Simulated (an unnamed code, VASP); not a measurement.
# SnS2 in two plane-wave programs

One calculation is typed for both programs; each brings its own data sets. How far apart do they land? The cell is taken from a series of runs on this material, whose earlier steps may have relaxed, scaled, displaced or heated it; both programs get it as it stands.

Calculated with the unnamed code; plane waves, with VASP 6.6.1 beside it; PBE.

## Step 1: The starting structure

The cell holds 3 atoms: 1 Sn and 2 S. Its edges and angles: a = 3.615 Å, b = 3.696 Å, c = 30.000 Å, α = 90.0°, β = 90.0°, γ = 119.3°. Vacuum lies along c.

Coordinates:

```xyz
3
Lattice="3.6147 0.0000 0.0000 -1.8073 3.2243 0.0000 0.0000 0.0000 30.0000" Properties=species:S:1:pos:R:3
Sn    0.0000    2.1512   10.0000
S     1.8073    1.0739   11.6116
S     1.8073    1.0739    8.3884
```

## Step 2: VASP: zone-centre phonons, PBE, pair 1

Second derivatives magnify differences that forces hide, and they need a tight electronic threshold.

Lines of VASP's logs that name or quote its potential files are left out.

The input, INCAR:

```
SYSTEM = SnS2
PREC = Accurate
ENCUT = 500
EDIFF = 1E-08
NELM = 120
ISMEAR = 0
SIGMA = 0.01
LREAL = .FALSE.
ALGO = Normal
GGA = PE
NBANDS = 19
LORBIT = 11
LWAVE = .FALSE.
LCHARG = .FALSE.
ISIF = 2
IBRION = 8
LASPH = .TRUE.
GGA_COMPAT = .FALSE.
EFERMI = MIDGAP
NELMDL = -8
KPAR = 2
```

The input, POSCAR:

```
SnS2
1.0
    3.6146835412      0.0000000000      0.0000000000
   -1.8073417706      3.2243200064      0.0000000000
    0.0000000000      0.0000000000     30.0000000000
Sn S
1 2
Direct
    0.3335919137      0.6671838274      0.3333333333
    0.6665373765      0.3330747530      0.3870531441
    0.6665373765      0.3330747530      0.2796135225
```

The input, KPOINTS:

```
Automatic mesh
0
Gamma
9 9 1
0 0 0
```

The projector-augmented-wave data sets are Sn_d and S (PBE family, release 64).

Launch:

```sh
> mpirun -np 2 vasp_std
```

Numbers of over 12 decimals in the logs are rounded to 6 here.

Output:

```text
[banner, memory and clock lines left out]
running    2 mpi-ranks, on    1 nodes
 distrk:  each k-point on    1 cores,    2 groups
 distr:  one band on    1 cores,    1 groups

 POSCAR found type information on POSCAR SnS
 POSCAR found :  2 types and       3 ions
 LDA part: xc-table for (Slater+PW92), standard interpolation
 POSCAR, INCAR and KPOINTS ok, starting setup
 FFT: planning ... GRIDC
 FFT: planning ... GRID_SOFT
 FFT: planning ... GRID
 WAVECAR not read
 entering main loop
       N       E                     dE             d eps       ncg     rms          rms(c)
DAV:   1     0.181362049916E+03    0.18136E+03   -0.10342E+04  1134   0.997E+02
DAV:   2     0.112069141899E+02   -0.17016E+03   -0.16600E+03  1282   0.220E+02
DAV:   3    -0.122455691708E+02   -0.23452E+02   -0.23339E+02  1215   0.928E+01
DAV:   4    -0.129610067161E+02   -0.71544E+00   -0.71378E+00  1355   0.199E+01
DAV:   5    -0.129777842366E+02   -0.16778E-01   -0.16771E-01  1432   0.299E+00
DAV:   6    -0.129782554531E+02   -0.47122E-03   -0.47121E-03  1389   0.405E-01
DAV:   7    -0.129782675806E+02   -0.12127E-04   -0.12127E-04  1472   0.533E-02
DAV:   8    -0.129782677703E+02   -0.18968E-06   -0.18967E-06  1392   0.727E-03    0.759E+00
DAV:   9    -0.123561358465E+02    0.62213E+00   -0.15473E+00  1482   0.118E+01    0.566E+00
DAV:  10    -0.123341996625E+02    0.21936E-01   -0.40884E-01  1108   0.371E+00    0.103E+00
DAV:  11    -0.123278156084E+02    0.63841E-02   -0.53227E-02  1278   0.202E+00    0.629E-01
DAV:  12    -0.123280866809E+02   -0.27107E-03   -0.40065E-03  1067   0.428E-01    0.149E-01
DAV:  13    -0.123281235389E+02   -0.36858E-04   -0.53156E-04  1505   0.195E-01    0.105E-01
DAV:  14    -0.123282316971E+02   -0.10816E-03   -0.14227E-04  1063   0.721E-02    0.267E-02
[...]
DAV:  21    -0.123283462771E+02   -0.66978E-05   -0.27382E-07  1092   0.131E-03    0.141E-03
DAV:  22    -0.123283476140E+02   -0.13369E-05   -0.24561E-08  1080   0.542E-04    0.213E-04
DAV:  23    -0.123283483778E+02   -0.76386E-06   -0.12233E-08  1028   0.396E-04    0.291E-04
DAV:  24    -0.123283486547E+02   -0.27686E-06   -0.28462E-09  1049   0.193E-04    0.160E-04
DAV:  25    -0.123283488575E+02   -0.20277E-06   -0.29212E-09   984   0.148E-04    0.338E-05
DAV:  26    -0.123283488909E+02   -0.33419E-07   -0.10738E-10  1014   0.710E-05    0.741E-05
DAV:  27    -0.123283489056E+02   -0.14765E-07    0.12060E-10   918   0.517E-05    0.129E-05
DAV:  28    -0.123283489099E+02   -0.42178E-08    0.27657E-10   827   0.329E-05
   1 F= -.12328349E+02 E0= -.12328349E+02  d E =0.000000E+00
 Linear response reoptimize wavefunctions to high precision
DAV:   1    -0.123283489140E+02   -0.41305E-08    0.27322E-10   794   0.291E-05
DAV:   2    -0.123283489139E+02    0.67303E-10    0.28756E-10   713   0.109E-05
 Linear response DOF=           6
 Linear response progress:
  Degree of freedom:   1/  6
       N       E                     dE             d eps       ncg     rms          rms(c)
RMM:   1    -0.206522299638E+00   -0.20652E+00    0.89355E-01  1830   0.142E+01
RMM:   2    -0.211625291573E+00   -0.51030E-02   -0.16007E-02  2752   0.991E-01    0.907E-02
RMM:   3    -0.211455996747E+00    0.16929E-03   -0.14637E-03  2945   0.260E-01    0.505E-02
RMM:   4    -0.211083847340E+00    0.37215E-03   -0.14296E-04  3035   0.922E-02    0.216E-02
RMM:   5    -0.210939862667E+00    0.14398E-03   -0.26047E-05  3045   0.369E-02    0.573E-03
RMM:   6    -0.210936517439E+00    0.33452E-05   -0.33461E-06  3297   0.146E-02    0.214E-03
RMM:   7    -0.210944587566E+00   -0.80701E-05   -0.61577E-07  3319   0.578E-03    0.338E-04
RMM:   8    -0.210947594303E+00   -0.30067E-05   -0.14195E-07  3473   0.242E-03    0.826E-05
RMM:   9    -0.210948138226E+00   -0.54392E-06   -0.30837E-08  3330   0.105E-03    0.534E-05
RMM:  10    -0.210948281466E+00   -0.14324E-06   -0.19249E-08  3521   0.479E-04    0.119E-05
RMM:  11    -0.210948213640E+00    0.67826E-07    0.15039E-09  3472   0.218E-04    0.150E-05
RMM:  12    -0.210948245197E+00   -0.31557E-07   -0.47500E-09  3378   0.104E-04    0.576E-06
RMM:  13    -0.210948200506E+00    0.44690E-07   -0.43095E-10  3499   0.517E-05    0.290E-06
RMM:  14    -0.210948193861E+00    0.66450E-08   -0.31098E-09  3364   0.263E-05    0.242E-06
 first order change of Fermi-energy   0.37410E-04
 force on displaced ion       1 direction 1 :  -4.945  -0.002   0.000
 Linear response progress:
  Degree of freedom:   2/  6
       N       E                     dE             d eps       ncg     rms          rms(c)
RMM:   1    -0.206950417592E+00   -0.20695E+00    0.87497E-01  1115   0.142E+01
RMM:   2    -0.212125819622E+00   -0.51754E-02   -0.15730E-02  1679   0.980E-01    0.909E-02
RMM:   3    -0.211955431274E+00    0.17039E-03   -0.14522E-03  1813   0.254E-01    0.504E-02
RMM:   4    -0.211584052800E+00    0.37138E-03   -0.13818E-04  1853   0.880E-02    0.220E-02
RMM:   5    -0.211429659732E+00    0.15439E-03   -0.25405E-05  1859   0.357E-02    0.584E-03
RMM:   6    -0.211428295702E+00    0.13640E-05   -0.32178E-06  2027   0.139E-02    0.231E-03
RMM:   7    -0.211437517726E+00   -0.92220E-05   -0.55656E-07  1983   0.563E-03    0.364E-04
RMM:   8    -0.211439120472E+00   -0.16027E-05   -0.94969E-08  2090   0.237E-03    0.143E-04
RMM:   9    -0.211440332828E+00   -0.12124E-05    0.11501E-08  2039   0.102E-03    0.812E-05
[...]
RMM:   5    -0.239980292555E+00    0.61071E-03   -0.18633E-04  1894   0.896E-02    0.237E-02
RMM:   6    -0.239917563964E+00    0.62729E-04   -0.34538E-05  2066   0.328E-02    0.139E-02
RMM:   7    -0.240012500165E+00   -0.94936E-04   -0.86311E-06  1876   0.159E-02    0.449E-03
RMM:   8    -0.240021363822E+00   -0.88637E-05   -0.25270E-06  1962   0.537E-03    0.125E-03
RMM:   9    -0.240028039886E+00   -0.66761E-05    0.24829E-06  1971   0.207E-03    0.514E-04
RMM:  10    -0.240031693031E+00   -0.36531E-05   -0.14444E-06  1893   0.954E-04    0.300E-04
RMM:  11    -0.240031656980E+00    0.36051E-07   -0.10630E-06  1954   0.531E-04    0.115E-04
RMM:  12    -0.240031423495E+00    0.23349E-06   -0.45411E-07  1897   0.472E-04    0.108E-04
RMM:  13    -0.240030522923E+00    0.90057E-06   -0.19308E-07  1918   0.249E-04    0.482E-05
RMM:  14    -0.240030571386E+00   -0.48463E-07   -0.35022E-08  2040   0.912E-05    0.278E-05
RMM:  15    -0.240030835304E+00   -0.26392E-06   -0.12706E-08  1887   0.632E-05    0.382E-05
RMM:  16    -0.240030762698E+00    0.72606E-07    0.52031E-08  2023   0.250E-05    0.784E-06
RMM:  17    -0.240030776163E+00   -0.13464E-07   -0.89277E-09  1804   0.270E-05    0.436E-06
RMM:  18    -0.240030763464E+00    0.12699E-07   -0.83996E-09  1855   0.128E-05    0.530E-06
RMM:  19    -0.240030761668E+00    0.17959E-08   -0.65836E-09  1803   0.105E-05    0.708E-07
 first order change of Fermi-energy  -0.76287E-03
 force on displaced ion       1 direction 3 :   0.000  -0.026 -15.948
 Linear response progress:
  Degree of freedom:   4/  6
       N       E                     dE             d eps       ncg     rms          rms(c)
RMM:   1    -0.100756498471E+00   -0.10076E+00    0.81988E-03  3571   0.177E+00
RMM:   2    -0.100083522076E+00    0.67298E-03   -0.37953E-03  2740   0.388E-01    0.123E-01
RMM:   3    -0.100482932103E+00   -0.39941E-03   -0.32145E-04  3005   0.117E-01    0.582E-02
RMM:   4    -0.100905106400E+00   -0.42217E-03   -0.88405E-05  3021   0.550E-02    0.135E-02
RMM:   5    -0.100971091765E+00   -0.65985E-04   -0.81788E-06  3212   0.179E-02    0.639E-03
RMM:   6    -0.100956805739E+00    0.14286E-04   -0.92370E-07  3158   0.533E-03    0.289E-03
RMM:   7    -0.100973496123E+00   -0.16690E-04   -0.24652E-07  3117   0.241E-03    0.580E-04
RMM:   8    -0.100972220332E+00    0.12758E-05    0.50255E-09  3306   0.658E-04    0.149E-04
RMM:   9    -0.100971674632E+00    0.54570E-06    0.70330E-08  3201   0.250E-04    0.350E-05
RMM:  10    -0.100972000232E+00   -0.32560E-06   -0.35555E-07  3462   0.884E-05    0.185E-05
RMM:  11    -0.100972068797E+00   -0.68564E-07    0.60833E-07  3474   0.307E-05    0.109E-05
RMM:  12    -0.100972087054E+00   -0.18257E-07    0.90926E-08  3282   0.126E-05    0.403E-06
RMM:  13    -0.100972087857E+00   -0.80309E-09    0.23228E-08  3240   0.471E-06    0.104E-06
 first order change of Fermi-energy   0.99173E-04
 force on displaced ion       2 direction 1 :  -0.330  -0.005   0.002
 Linear response progress:
  Degree of freedom:   5/  6
       N       E                     dE             d eps       ncg     rms          rms(c)
RMM:   1    -0.101641351145E+00   -0.10164E+00    0.57195E-03  2169   0.176E+00
RMM:   2    -0.100661825766E+00    0.97953E-03   -0.37465E-03  1698   0.378E-01    0.123E-01
RMM:   3    -0.101062500933E+00   -0.40068E-03   -0.32178E-04  1836   0.114E-01    0.591E-02
RMM:   4    -0.101495041079E+00   -0.43254E-03   -0.99492E-05  1851   0.561E-02    0.133E-02
RMM:   5    -0.101536479526E+00   -0.41438E-04   -0.80495E-06  1964   0.172E-02    0.613E-03
RMM:   6    -0.101528311310E+00    0.81682E-05   -0.10239E-06  1918   0.565E-03    0.291E-03
RMM:   7    -0.101532585296E+00   -0.42740E-05   -0.96132E-08  1958   0.176E-03    0.185E-03
RMM:   8    -0.101544897599E+00   -0.12312E-04   -0.18441E-08  1846   0.139E-03    0.186E-04
RMM:   9    -0.101545105040E+00   -0.20744E-06    0.60612E-07  2080   0.358E-04    0.108E-04
RMM:  10    -0.101544707315E+00    0.39772E-06    0.36736E-07  1956   0.146E-04    0.259E-05
RMM:  11    -0.101544970294E+00   -0.26298E-06   -0.52523E-07  2142   0.580E-05    0.135E-05
RMM:  12    -0.101544992966E+00   -0.22672E-07    0.41696E-07  2029   0.234E-05    0.643E-06
RMM:  13    -0.101545011588E+00   -0.18622E-07   -0.89141E-09  2134   0.984E-06    0.146E-06
RMM:  14    -0.101545014090E+00   -0.25019E-08   -0.31943E-09  1849   0.777E-06    0.118E-06
 first order change of Fermi-energy  -0.92932E-01
 force on displaced ion       2 direction 2 :  -0.000   0.029   0.215
 Linear response progress:
  Degree of freedom:   6/  6
       N       E                     dE             d eps       ncg     rms          rms(c)
RMM:   1    -0.143080809196E+00   -0.14308E+00    0.46058E-03  2145   0.187E+00
RMM:   2    -0.140236230226E+00    0.28446E-02   -0.48317E-03  1812   0.381E-01    0.177E-01
RMM:   3    -0.140010336096E+00    0.22589E-03   -0.50168E-04  1881   0.125E-01    0.801E-02
RMM:   4    -0.139969798586E+00    0.40538E-04   -0.14037E-04  1917   0.625E-02    0.431E-02
RMM:   5    -0.139985626023E+00   -0.15827E-04   -0.28654E-05  1938   0.293E-02    0.140E-02
RMM:   6    -0.139993553259E+00   -0.79272E-05   -0.30543E-06  1954   0.104E-02    0.497E-03
RMM:   7    -0.139992242071E+00    0.13112E-05   -0.69044E-07  1827   0.470E-03    0.990E-04
RMM:   8    -0.139995199339E+00   -0.29573E-05    0.53635E-08  1922   0.186E-03    0.743E-04
RMM:   9    -0.139997325851E+00   -0.21265E-05    0.69488E-07  1857   0.875E-04    0.240E-04
RMM:  10    -0.139998643332E+00   -0.13175E-05   -0.63381E-07  1929   0.600E-04    0.188E-04
RMM:  11    -0.139999846859E+00   -0.12035E-05   -0.91426E-08  1960   0.452E-04    0.107E-04
RMM:  12    -0.140001258191E+00   -0.14113E-05   -0.61419E-07  1973   0.341E-04    0.527E-05
RMM:  13    -0.140001632512E+00   -0.37432E-06   -0.17936E-07  1998   0.193E-04    0.429E-05
RMM:  14    -0.140001670811E+00   -0.38299E-07    0.31351E-07  2048   0.127E-04    0.119E-05
RMM:  15    -0.140001730199E+00   -0.59388E-07   -0.81974E-08  1962   0.652E-05    0.794E-06
RMM:  16    -0.140001788518E+00   -0.58318E-07    0.13660E-08  1894   0.533E-05    0.418E-06
RMM:  17    -0.140001785395E+00    0.31227E-08   -0.10955E-07  1928   0.250E-05    0.313E-06
RMM:  18    -0.140001798550E+00   -0.13155E-07    0.24930E-08  1862   0.227E-05    0.278E-06
RMM:  19    -0.140001801957E+00   -0.34069E-08    0.15099E-09  1988   0.133E-05    0.718E-07
 first order change of Fermi-energy   0.26429E+00
 force on displaced ion       2 direction 3 :  -0.000   0.210 -11.055
 Linear response finished
```

Hardware: 2 MPI ranks of AMD EPYC 9R14 (Zen 4), shared host.

Parts of OUTCAR (step 2):

```text
ion  position               nearest neighbor table
   1  0.334  0.667  0.333-   3 2.65   3 2.65   2 2.65   2 2.65   3 2.68   2 2.68
   2  0.667  0.333  0.387-   1 2.65   1 2.65   1 2.68
   3  0.667  0.333  0.280-   1 2.65   1 2.65   1 2.68

  LATTYP: Found a base centered orthorhombic cell.
 ALAT       =     3.6146835412
 B/A-ratio  =     1.7840123317
 C/A-ratio  =     8.2994817273

 Subroutine GETGRP returns: Found  4 space group operations
 (whereof  2 operations were pure point group operations)

The static configuration has the point symmetry C_1h.
 The point group associated with its full space group is C_2v.

 Found     25 irreducible k-points:

   k-points           NKPTS =     25   k-points in BZ     NKDIM =     25   number of bands    NBANDS=     19

   dimension x,y,z NGX =    28 NGY =   28 NGZ =  224
   dimension x,y,z NGXF=    56 NGYF=   56 NGZF=  448

   ENCUT  =  500.0 eV  36.75 Ry    6.06 a.u.   6.59  6.74 54.70*2*pi/ulx,y,z

   NELECT =      26.0000    total number of electrons

 k-points in reciprocal lattice and weights: Automatic mesh
   0.00000000  0.00000000  0.00000000       0.012
   0.11111111 -0.00000000  0.00000000       0.049
   0.22222222  0.00000000  0.00000000       0.049
   0.33333333  0.00000000  0.00000000       0.049
   0.44444444  0.00000000  0.00000000       0.049
   0.00000000  0.11111111  0.00000000       0.025
   0.11111111  0.11111111  0.00000000       0.049
   0.22222222  0.11111111  0.00000000       0.049
   0.33333333  0.11111111  0.00000000       0.049
[...]
0.00000000  0.44444444  0.00000000       0.025
   0.11111111  0.44444444  0.00000000       0.025

 average (electrostatic) potential at core
       1-111.2280       2 -94.9206       3 -94.9206

  Total       -0.4472127     -1.8404356     -0.0544520      0.0000000      0.0000000      0.0000000
  in kB       -2.0492503     -8.4333773     -0.2495138      0.0000000      0.0000000      0.0000000
  external PRESSURE =      -3.5773805 kB  Pullay stress =       0.0000000 kB

  energy-cutoff  :      500.00
  volume of cell :      349.65
      direct lattice vectors                 reciprocal lattice vectors
     3.614683541  0.000000000  0.000000000     0.276649391  0.155071457  0.000000000
    -1.807341771  3.224320006  0.000000000     0.000000000  0.310142913  0.000000000
     0.000000000  0.000000000 30.000000000     0.000000000  0.000000000  0.033333333

 POSITION                                       TOTAL-FORCE (eV/Angst)
 -----------------------------------------------------------------------------------
     -0.00000      2.15121     10.00000         0.000000     -0.000832      0.000000
      1.80734      1.07394     11.61159        -0.000000      0.000416     -0.008865
      1.80734      1.07394      8.38841        -0.000000      0.000416      0.008865
 -----------------------------------------------------------------------------------
    total drift:                               -0.000001      0.000876      0.000015

 Eigenvectors and eigenvalues of the dynamical matrix
 ----------------------------------------------------

   1 f  =   10.375438 THz    65.190802 2PiTHz  346.087373 cm-1    42.909346 meV
             X         Y         Z           dx          dy          dz
     -0.000000  2.151214 10.000000     0.000000   -0.015613   -0.000000
      1.807342  1.073940 11.611594    -0.000000    0.015270   -0.706856
      1.807342  1.073940  8.388406    -0.000000    0.015270    0.706856

   2 f  =    9.684534 THz    60.849720 2PiTHz  323.041272 cm-1    40.051995 meV
             X         Y         Z           dx          dy          dz
     -0.000000  2.151214 10.000000     0.000000   -0.000000    0.591686
      1.807342  1.073940 11.611594    -0.000000    0.011583   -0.569930
      1.807342  1.073940  8.388406    -0.000000   -0.011583   -0.569930

   3 f  =    5.395353 THz    33.900000 2PiTHz  179.969590 cm-1    22.313375 meV
             X         Y         Z           dx          dy          dz
     -0.000000  2.151214 10.000000     0.591410    0.000000    0.000000
      1.807342  1.073940 11.611594    -0.570191   -0.000000   -0.000000
      1.807342  1.073940  8.388406    -0.570191   -0.000000    0.000000

   4 f  =    5.089022 THz    31.975271 2PiTHz  169.751514 cm-1    21.046496 meV
             X         Y         Z           dx          dy          dz
     -0.000000  2.151214 10.000000    -0.000000    0.592552    0.000000
      1.807342  1.073940 11.611594     0.000000   -0.569285   -0.018842
      1.807342  1.073940  8.388406     0.000000   -0.569285    0.018842

   5 f/i=    0.003941 THz     0.024763 2PiTHz    0.131460 cm-1     0.016299 meV
             X         Y         Z           dx          dy          dz
     -0.000000  2.151214 10.000000    -0.000000   -0.805381    0.000000
      1.807342  1.073940 11.611594    -0.000000   -0.419143   -0.000160
      1.807342  1.073940  8.388406    -0.000000   -0.419143    0.000160

   6 f/i=    0.005574 THz     0.035022 2PiTHz    0.185926 cm-1     0.023052 meV
             X         Y         Z           dx          dy          dz
     -0.000000  2.151214 10.000000     0.806371   -0.000000   -0.000000
      1.807342  1.073940 11.611594     0.418190   -0.000000   -0.000000
      1.807342  1.073940  8.388406     0.418190   -0.000000   -0.000000

   7 f/i=    0.005730 THz     0.036002 2PiTHz    0.191128 cm-1     0.023697 meV
             X         Y         Z           dx          dy          dz
     -0.000000  2.151214 10.000000    -0.000000   -0.000000   -0.806110
      1.807342  1.073940 11.611594    -0.000000   -0.000017   -0.418442
      1.807342  1.073940  8.388406    -0.000000    0.000017   -0.418442

   8 f/i=    3.727472 THz    23.420398 2PiTHz  124.335084 cm-1    15.415579 meV
             X         Y         Z           dx          dy          dz
     -0.000000  2.151214 10.000000     0.000000   -0.000000    0.000000
      1.807342  1.073940 11.611594    -0.707107   -0.000000   -0.000000
      1.807342  1.073940  8.388406     0.707107    0.000000    0.000000

   9 f/i=    4.159721 THz    26.136295 2PiTHz  138.753342 cm-1    17.203214 meV
             X         Y         Z           dx          dy          dz
     -0.000000  2.151214 10.000000    -0.000000    0.000000    0.009714
      1.807342  1.073940 11.611594     0.000000   -0.707012   -0.009327
      1.807342  1.073940  8.388406    -0.000000    0.707012   -0.009327

 ELASTIC MODULI CONTR FROM IONIC RELAXATION (kBar)
 Direction    XX          YY          ZZ          XY          YZ          ZX
 --------------------------------------------------------------------------------
 XX          -3.3947     -2.6942    -31.6140      0.0000      0.0000      0.0000
 YY          -2.6942     -2.1701    -23.9383      0.0000      0.0000      0.0000
 ZZ         -31.6140    -23.9383   -335.9453     -0.0000     -0.0000     -0.0000
 XY           0.0000      0.0000     -0.0000     -0.0000      0.0000      0.0000
 YZ           0.0000      0.0000     -0.0000      0.0000     -0.0865      0.0000
 ZX           0.0000      0.0000     -0.0000      0.0000      0.0000     -0.0000
 --------------------------------------------------------------------------------
```

(Continued in part 2 of 3.)

[Lines on the potential files, build, host, timing and source positions are cut from VASP's logs without a mark.]

[Logs are printed without paths, hosts, clocks, repeated set-up lines and the standing remarks that a program may print on its own settings, such as how far it seeks lower states.]

[Hosts, paths, dates, database ids (printed as entryN), source tags and the programs' standing remarks are cut or masked in the printed files.]

[VASP runs that did not converge can be left out without a line of their own.]
